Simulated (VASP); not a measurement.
Here is the system:

```xyz
3
Lattice="2.0235 -3.5047 0.0000 2.0235 3.5047 0.0000 0.0000 0.0000 5.1152" Properties=species:S:1:pos:R:3 pbc="T T T"
Te     2.0235     1.1682     1.3444
Te     2.0235    -1.1682     3.7707
Pt     0.0000     0.0000     0.0000
```

Method: PBEsol GGA, VASP's PBE PAW potentials (set 64) (plane waves; VASP). Run with 480 eV cut-off, 8×8×6 Γ-centred mesh, first-order Methfessel-Paxton smearing of 0.10 eV, potentials Te Pt.

Each relaxation starts from this cell; other phases were not tried.

The cell is relaxed at 2 GPa. What happens?

The volume per atom goes from 24.18 to 23.50 Å³ (-2.8 %), and the cell becomes a = b = 4.0264 Å, c = 5.0221 Å, α = β = 90.00°, γ = 120.00°, space group P-3m1.

The cell is relaxed at 10 GPa. What happens?

The volume per atom goes from 24.18 to 21.75 Å³ (-10.1 %), and the cell becomes a = b = 3.966 Å, c = 4.791 Å, α = β = 90.00°, γ = 120.00°, space group P-3m1.

Failed runs are left out, and for metals the shear rows, which the mesh's noise covers.

The compound is PtTe2 in the 1T layered structure.
